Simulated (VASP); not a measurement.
Method: LDA (Ceperley-Alder, Perdew-Zunger), VASP's LDA PAW potentials (set 64) (plane waves; VASP 6.6.1).

Input for VASP

**INCAR**
```
# general
SYSTEM  = SnO
PREC    = Accurate
ENCUT   = 620
LREAL   = .False.   # projection in real space or not
LASPH   = .True.   # aspherical one-centre terms

# electronic loop
EDIFF   = 1E-6
NELM    = 100   # most electronic steps
ALGO    = Normal   # blocked Davidson
LMAXMIX = 4   # l cut-off of mixed one-centre charges

# smearing
ISMEAR  = 1   # Methfessel-Paxton
SIGMA   = 0.1

# ions
IBRION  = 2   # conjugate gradients
NSW     = 40
ISIF    = 3
EDIFFG  = -0.02
PSTRESS = 300

# output
LWAVE   = .False.
LCHARG  = .False.
```

**POSCAR**
```
SnO
1
    3.5394933583     0.0000000000     0.0000000000
    0.0000000000     3.5394933583     0.0000000000
    0.0000000000     0.0000000000     3.9863663481
Sn O
2 2
Direct
  0.5000000000   0.0000000000   0.7089404281
  0.0000000000   0.5000000000   0.2910595719
  0.5000000000   0.5000000000   0.0000000000
  0.0000000000   0.0000000000   0.0000000000
```

KPOINTS:
```
Automatic mesh
0
Gamma
9 9 8
0 0 0
```

POTCAR, in this order: Sn_d O (LDA.64 set). Program: vasp_std.

Unless said otherwise, spin-orbit coupling is left out, though it shifts the bands of the heavy elements here.

Estimate the energy per atom (σ→0, without the pV term) and the band gap (on the k-mesh).

```yaml
energy per atom (σ→0): -6167 meV/atom
band gap (on the k-mesh): none (metal, semimetal or under 0.01 eV)
```

OSZICAR:
```
...
DAV:   8    -0.246851367114E+02    0.32069E-01   -0.34153E-01  5632   0.542E+00    0.821E-01
DAV:   9    -0.246692058025E+02    0.15931E-01   -0.97878E-02  5688   0.419E+00    0.194E-01
DAV:  10    -0.246695876885E+02   -0.38189E-03   -0.94347E-03  5544   0.108E+00    0.997E-02
DAV:  11    -0.246693889144E+02    0.19877E-03   -0.12894E-03  5616   0.481E-01    0.218E-02
DAV:  12    -0.246694123564E+02   -0.23442E-04   -0.27508E-04  4840   0.115E-01    0.241E-02
DAV:  13    -0.246694049573E+02    0.73991E-05   -0.33667E-05  5312   0.818E-02    0.465E-03
DAV:  14    -0.246694052699E+02   -0.31261E-06   -0.22927E-06  3184   0.150E-02
   1 F= -.15318146E+02 E0= -.15318039E+02  d E =-.153181E+02
```

The compound is SnO in the litharge structure. It was relaxed first under an external pressure of 30 GPa. With PSTRESS set, F and E0 in the last line of OSZICAR include the pV term; the energies in the DAV lines don't.
